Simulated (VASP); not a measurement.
# LaN (F-43m) in VASP: notebook

The runs below take LaN through single point, with HSE06, PBEsol.

Everything below comes from runs of VASP 6.6.1. Logs are shortened: lines on timing, memory, paths and dates and some standing lists are left out, and cuts for length are marked.

## 1. The crystal as given

It takes space group F-43m (No. 216, cubic). Conventional cell: a = 5.605 Å, b = 5.605 Å, c = 5.605 Å, α = 90.00°, β = 90.00°, γ = 90.00°. La (site symmetry -43m) has 4 N at 2.43 Å as nearest neighbours. N (site symmetry -43m) has 4 La at 2.43 Å as nearest neighbours.

The cell was built by a generator and needn't be a form met in nature.

## 2. Single point, HSE06

File POSCAR:

```
LaN
1.0
    0.0000000000      2.8023844612      2.8023844612
    2.8023844612      0.0000000000      2.8023844612
    2.8023844612      2.8023844612      0.0000000000
La N
1 1
Direct
    0.0000000000      0.0000000000      0.0000000000
    0.2500000000      0.2500000000      0.2500000000
```

File INCAR.step1:

```
SYSTEM = LaN
ALGO     = Normal         ! electronic algorithm
EDIFF    = 1E-5           ! SCF threshold, eV
ENCUT    = 520            ! plane-wave cutoff, eV
GGA      = PE             ! functional
ISIF     = 2              ! what is computed and relaxed
ISMEAR   = 0              ! smearing method
LASPH    = .True.         ! aspherical terms in the spheres
LREAL    = .False.        ! projectors in reciprocal space
LWAVE    = .True.         ! write WAVECAR
NBANDS   = 15             ! bands
NELM     = 100            ! most SCF steps
PREC     = Accurate       ! precision mode
SIGMA    = 0.01           ! smearing width, eV
```

File INCAR.step2:

```
SYSTEM = LaN
ALGO     = Normal         ! electronic algorithm
EDIFF    = 1E-6           ! SCF threshold, eV
ENCUT    = 520            ! plane-wave cutoff, eV
GGA      = PE             ! functional
HFSCREEN = 0.2079         ! screening, 1/A
ISIF     = 2              ! what is computed and relaxed
ISMEAR   = 0              ! smearing method
ISTART   = 1            
LASPH    = .True.         ! aspherical terms in the spheres
LCHARG   = .True.         ! write CHGCAR
LELF     = .True.         ! ELF
LHFCALC  = .True.         ! exact exchange
LREAL    = .False.        ! projectors in reciprocal space
LVHAR    = .True.       
LWAVE    = .False.        ! write WAVECAR
NBANDS   = 15             ! bands
NELM     = 100            ! most SCF steps
PREC     = Accurate       ! precision mode
PRECFOCK = Normal       
SIGMA    = 0.01           ! smearing width, eV
```

File KPOINTS:

```
k-points
0
Gamma
  4 4 4
  0 0 0
```

Potentials or basis: VASP PAW PBE potentials, release 64 (La, N).

The run is started by

```bash
> cat potpaw_PBE.64/La/POTCAR potpaw_PBE.64/N/POTCAR > POTCAR
> cp INCAR.step1 INCAR
> mpirun -np 1 vasp_std > vasp.out
> cp INCAR.step2 INCAR
> mpirun -np 1 vasp_std > vasp.out
```

OUTCAR:

```text
SYSTEM = LaN
   EDIFF = 1E-6
   ENCUT = 520
   GGA = PE
   HFSCREEN = 0.2079
   ISIF = 2
   ISMEAR = 0
   ISTART = 1
   LASPH = .True.
   LHFCALC = .True.
   LREAL = .False.
   NELM = 100
   PREC = Accurate
   PRECFOCK = Normal

 ion  position               nearest neighbor table
   1  0.000  0.000  0.000-   2 2.43   2 2.43   2 2.43   2 2.43
   2  0.250  0.250  0.250-   1 2.43   1 2.43   1 2.43   1 2.43

  LATTYP: Found a face centered cubic cell.
 ALAT       =     5.6047689224

  Lattice vectors:

 A1 = (   0.0000000000,   2.8023844612,   2.8023844612)
 A2 = (   2.8023844612,   0.0000000000,   2.8023844612)
 A3 = (   2.8023844612,   2.8023844612,   0.0000000000)

Analysis of symmetry for initial positions (statically):
=====================================================================
 Subroutine PRICEL returns:
 Original cell was already a primitive cell.

 Routine SETGRP: Setting up the symmetry group for a
 face centered cubic supercell.

 Subroutine GETGRP returns: Found 24 space group operations
 (whereof 24 operations were pure point group operations)
 out of a pool of 48 trial point group operations.

The static configuration has the point symmetry T_d .

Analysis of symmetry for dynamics (positions and initial velocities):
=====================================================================
 Subroutine PRICEL returns:
 Original cell was already a primitive cell.

 Routine SETGRP: Setting up the symmetry group for a
 face centered cubic supercell.

 Subroutine GETGRP returns: Found 24 space group operations
 (whereof 24 operations were pure point group operations)
 out of a pool of 48 trial point group operations.

The dynamic configuration has the point symmetry T_d .

 Subroutine INISYM returns: Found 24 space group operations
 (whereof 24 operations are pure point group operations),
 and found     1 'primitive' translations

----------------------------------------------------------------------------------------

                                     Primitive cell

  volume of cell :      44.0163

  direct lattice vectors                    reciprocal lattice vectors
     0.000000000  2.802384461  2.802384461    -0.178419488  0.178419488  0.178419488
     2.802384461  0.000000000  2.802384461     0.178419488 -0.178419488  0.178419488
     2.802384461  2.802384461  0.000000000     0.178419488  0.178419488 -0.178419488

  length of vectors
     3.963170112  3.963170112  3.963170112     0.309031618  0.309031618  0.309031618

  position of ions in fractional coordinates (direct lattice)
     0.000000000  0.000000000  0.000000000
     0.250000000  0.250000000  0.250000000

  ion indices of the primitive-cell ions
   primitive index   ion index
                 1           1
                 2           2

----------------------------------------------------------------------------------------

 KPOINTS: k-points

Automatic generation of k-mesh.
 Grid dimensions read from file:
 generate k-points for:    4    4    4

 Generating k-lattice:

  Cartesian coordinates                     Fractional coordinates (reciprocal lattice)
    -0.044604872  0.044604872  0.044604872     0.250000000  0.000000000  0.000000000
     0.044604872 -0.044604872  0.044604872     0.000000000  0.250000000  0.000000000
     0.044604872  0.044604872 -0.044604872     0.000000000  0.000000000  0.250000000

  Length of vectors
     0.077257904  0.077257904  0.077257904

  Shift w.r.t. Gamma in fractional coordinates (k-lattice)
     0.000000000  0.000000000  0.000000000

 Subroutine IBZKPT returns following result:
 ===========================================

 Found      8 irreducible k-points:

 Following reciprocal coordinates:
            Coordinates               Weight
  0.000000  0.000000  0.000000      1.000000
  0.250000  0.000000  0.000000      8.000000
  0.500000  0.000000  0.000000      4.000000
  0.250000  0.250000  0.000000      6.000000
  0.500000  0.250000  0.000000     24.000000
 -0.250000  0.250000  0.000000     12.000000
  0.500000  0.500000  0.000000      3.000000
 -0.250000  0.500000  0.250000      6.000000
   k-points           NKPTS =      8   k-points in BZ     NKDIM =     64   number of bands    NBANDS=     15
   number of dos      NEDOS =    301   number of ions     NIONS =      2
   total plane-waves  NPLWV =  27000
   dimension x,y,z NGX =    30 NGY =   30 NGZ =   30
   dimension x,y,z NGXF=    60 NGYF=   60 NGZF=   60
   ions per type =               1   1
   NGX,Y,Z   is equivalent  to a cutoff of  12.58, 12.58, 12.58 a.u.
   NGXF,Y,Z  is equivalent  to a cutoff of  25.17, 25.17, 25.17 a.u.
 SYSTEM =  LaN
   PREC   = accura    normal or accurate (medium, high low for compatibility)
   ISTART =      1    job   : 0-new  1-cont  2-samecut
   ICHARG =      0    charge: 1-file 2-atom 10-const
   ISPIN  =      1    spin polarized calculation?
   LNONCOLLINEAR =      F non collinear calculations
   LSORBIT =      F    spin-orbit coupling
   LASPH  =      T    aspherical Exc in radial PAW
   ENCUT  =  520.0 eV  38.22 Ry    6.18 a.u.   7.37  7.37  7.37*2*pi/ulx,y,z
   NELM   =    100;   NELMIN=  2; NELMDL=  0     # of ELM steps
   EDIFF  = 0.1E-05   stopping-criterion for ELM
   LREAL  =      F    real-space projection
   EDIFFG = 0.1E-04   stopping-criterion for IOM
   NSW    =      0    number of steps for IOM
   IBRION =     -1    ionic relax: 0-MD 1-quasi-New 2-CG
   NFREE  =      0    steps in history (QN), initial steepest desc. (CG)
   ISIF   =      2    stress and relaxation
   ISYM   =      3    0-nonsym 1-usesym 2-fastsym
   POTIM  = 0.5000    time-step for ionic-motion
   TEBEG  =    0.0;   TEEND  =   0.0 temperature during run
   PSTRESS=    0.0 pullay stress
   NELECT =      16.0000    total number of electrons
   NUPDOWN=      -1.0000    fix difference up-down
   EMIN   =  10.00;   EMAX   =-10.00  energy-range for DOS
   EFERMI =   0.00;   METHOD = LEGACY
   ISMEAR =     0;   SIGMA  =   0.01  broadening in eV -4-tet -1-fermi 0-gaus
   EFERMI_NEDOS =   21; number of points for ismear=-14 and -15
   IALGO  =     38    algorithm
   IMIX   =      1    mixing-type and parameters
     AMIX     =   0.40;   BMIX     =  1.00
     AMIX_MAG =   1.60;   BMIX_MAG =  1.00
  volume/ion in A,a.u.               =      22.01       148.52
  Fermi-wavevector in a.u.,A,eV,Ry     =   1.168361  2.207882 18.572875  1.365068
  Thomas-Fermi vector in A             =   2.304849
   LORBIT       =      0    0 simple, 1 ext, 2 COOP (PROOUT), +10 PAW based schemes
   GGA     = PE    functional components
   LHFCALC =     T    Hartree Fock is set to
   PRECFOCK=normal    Normal, Fast or Accurate (Low or Medium for compatibility)
   ENCUT4O =  -1.0   cutoff for four orbital integrals eV
   NKREDX  =     1    reduce k-point grid by
   NKREDY  =     1    reduce k-point grid by
   NKREDZ  =     1    reduce k-point grid by
   AEXX    =    0.2500 exact exchange contribution
   HFSCREEN=    0.2079 screening length (either q_TF or 0.3 A-1)
   HFSCREENC=   0.2079 screening length for correlation (either q_TF or 0.3 A-1)
   ENCUTFOCK=  -1.0 apply spherical cutoff to Coloumb kernel
   IVDW    =     0    specifies the selected vdW correction
   LEPSILON=     F    determine dielectric tensor
   LRPA    =     F    only Hartree local field effects (RPA)
 non-spin polarized calculation
 Gauss-broadening in eV      SIGMA  =   0.01
  energy-cutoff  :      520.00
  volume of cell :       44.02
 maximum number of plane-waves:      1243
 NGX is ok and might be reduce to    30
  NGX = 24; NGY = 24; NGZ = 24

 number of electron      16.0000001 magnetization

 Free energy of the ion-electron system (eV)
  ---------------------------------------------------
  ext. energy  EPLUGINS =         0.00000000
  ---------------------------------------------------
  free energy    TOTEN  =       -17.94784856 eV

  energy without entropy =      -17.94784856  energy(sigma->0) =      -17.94784856

 E-fermi :   5.5526     XC(G=0):  -7.9400

 val. band max:        5.5063110194   @ k =   0.5000   0.5000   0.0000
 cond. band min:       7.7014652626   @ k =   0.0000   0.0000   0.0000
 fundamental gap:      2.1951542432
 Fermi energy:         5.5525968354

 k-point     1 :       0.0000    0.0000    0.0000
  band No.  band energies     occupation
      1     -27.5790      2.00000
      2      -9.7873      2.00000
      3      -9.7873      2.00000
      4      -9.7873      2.00000
      5      -7.4653      2.00000
      6       3.3362      2.00000
      7       3.3362      2.00000
      8       3.3362      2.00000
      9       7.7015      0.00000
     10      11.5927      0.00000
     11      11.5961      0.00000
     12      11.6866      0.00000
     13      11.6866      0.00000
     14      11.6866      0.00000
     15      12.7641      0.00000

 k-point     2 :       0.2500    0.0000    0.0000
  band No.  band energies     occupation
      1     -27.5009      2.00000
      2     -11.0264      2.00000
      3      -9.8864      2.00000
      4      -9.8864      2.00000
      5      -6.5150      2.00000
      6       3.6397      2.00000
      7       3.7043      2.00000
      8       3.7043      2.00000
      9       9.1870      0.00000
     10      10.7373      0.00000
     11      10.7373      0.00000
     12      11.4894      0.00000
     13      12.4575      0.00000
     14      12.4575      0.00000
     15      12.7743      0.00000
[... 77 lines left out ...]
      3     -10.2844      2.00000
      4     -10.2844      2.00000
      5      -5.6310      2.00000
      6       2.7570      2.00000
      7       5.5063      2.00000
      8       5.5063      2.00000
      9       8.7059      0.00000
     10      10.3712      0.00000
     11      12.0849      0.00000
     12      12.2525      0.00000
     13      12.2525      0.00000
     14      12.6371      0.00000
     15      12.6371      0.00000

 k-point     8 :      -0.2500    0.5000    0.2500
  band No.  band energies     occupation
      1     -27.3678      2.00000
      2     -11.8189      2.00000
      3     -10.5558      2.00000
      4     -10.3118      2.00000
      5      -5.4275      2.00000
      6       4.0413      2.00000
      7       4.2454      2.00000
      8       5.3275      2.00000
      9       8.7348      0.00000
     10      10.0478      0.00000
     11      11.8783      0.00000
     12      11.8877      0.00000
     13      12.4731      0.00000
     14      12.5899      0.00000
     15      12.7604      0.00000

------------------------ aborting loop because EDIFF is reached ----------------------------------------

  FORCE on cell =-STRESS in cart. coord.  units (eV):
  Direction    XX          YY          ZZ          XY          YZ          ZX
  --------------------------------------------------------------------------------------
  -------------------------------------------------------------------------------------
  Total       -0.2769104     -0.2769104     -0.2769104     -0.0000000     -0.0000000      0.0000000
  in kB      -10.0794488    -10.0794488    -10.0794488     -0.0000000     -0.0000000      0.0000000
  external PRESSURE =     -10.0794488 kB  Pullay stress =       0.0000000 kB

 VOLUME and BASIS-vectors are now :
 -----------------------------------------------------------------------------
  energy-cutoff  :      520.00
  volume of cell :       44.02
      direct lattice vectors                 reciprocal lattice vectors
     0.000000000  2.802384461  2.802384461    -0.178419488  0.178419488  0.178419488
     2.802384461  0.000000000  2.802384461     0.178419488 -0.178419488  0.178419488
     2.802384461  2.802384461  0.000000000     0.178419488  0.178419488 -0.178419488

 POSITION                                       TOTAL-FORCE (eV/Angst)
 -----------------------------------------------------------------------------------
      0.00000      0.00000      0.00000        -0.000000     -0.000000     -0.000000
      1.40119      1.40119      1.40119         0.000000      0.000000      0.000000
 -----------------------------------------------------------------------------------
    total drift:                               -0.000002      0.000003     -0.000001

  FREE ENERGIE OF THE ION-ELECTRON SYSTEM (eV)
  ---------------------------------------------------
  free  energy   TOTEN  =       -17.9478485560 eV

  energy  without entropy=      -17.9478485560  energy(sigma->0) =      -17.94784856
```

Wall time 9.8 min (1 thread of Intel Xeon Platinum 8259CL at 2.50GHz (Skylake/Cascade Lake), shared host); peak memory 0.28 GiB.

Results:

```
Free energy            : -17.9478 eV
Pressure               : -1.0 GPa
Band gap on the k mesh : 2.20 eV, indirect (least direct gap 3.20 eV)
```

Caveat: the k mesh is coarse (spacing up to 0.49 Å⁻¹), so the values aren't converged, least of all with exact exchange; the PAW data sets were made with another functional, which shifts forces and pressure a little; spin-orbit coupling is left out, which moves the levels of the heavy elements. A k mesh can miss the band edges.

## 3. Single point, PBEsol

File INCAR:

```
SYSTEM = LaN
PREC     = Accurate       ! precision mode
ENCUT    = 520            ! plane-wave cutoff, eV
EDIFF    = 1E-7           ! SCF threshold, eV
ISMEAR   = 0              ! smearing method
SIGMA    = 0.01           ! smearing width, eV
LREAL    = .False.        ! projectors in reciprocal space
LASPH    = .True.         ! aspherical terms in the spheres
NELM     = 60             ! most SCF steps
ALGO     = Normal         ! electronic algorithm
ISIF     = 2              ! what is computed and relaxed
LWAVE    = .False.        ! write WAVECAR
LCHARG   = .True.         ! write CHGCAR
GGA      = PS             ! functional
LELF     = .True.         ! ELF
LVHAR    = .True.       
NBANDS   = 15             ! bands
```

File KPOINTS:

```
regular mesh
0
Gamma
  6 6 6
  0 0 0
```

POSCAR is that of step 2.

Potentials or basis: VASP PAW PBE potentials, release 64 (La, N).

The run is started by

```bash
> cat potpaw_PBE.64/La/POTCAR potpaw_PBE.64/N/POTCAR > POTCAR
> mpirun -np 1 vasp_std > vasp.out
```

Run time: 26 s. Hardware: 1 thread of Intel Xeon Platinum 8259CL at 2.50GHz (Skylake/Cascade Lake), shared host; peak memory 0.18 GiB.

Results (log left out):

- Free energy: -16.5304 eV
- Pressure: -2.8 GPa
- Band gap on the k mesh: 1.07 eV, indirect (least direct gap 2.17 eV)

Levels at points of the mesh, in eV from the valence-band top:
| k point | band 6 | band 7 | band 8 | band 9 | band 10 | band 11 |
| --- | --- | --- | --- | --- | --- | --- |
| (0.00, 0.00, 0.00) | -1.96 | -1.96 | -1.96 | 1.07 | 3.89 | 3.89 |
| (0.50, 0.00, 0.00) | -1.38 | -1.38 | -0.64 | 2.54 | 3.72 | 3.79 |
| (0.50, 0.50, 0.00) | -2.57 | 0.00 | 0.00 | 2.17 | 3.33 | 4.02 |

Caveat: the PAW data sets were made with another functional, which shifts forces and pressure a little; spin-orbit coupling is left out, which moves the levels of the heavy elements.

[end of part 1 of 2]
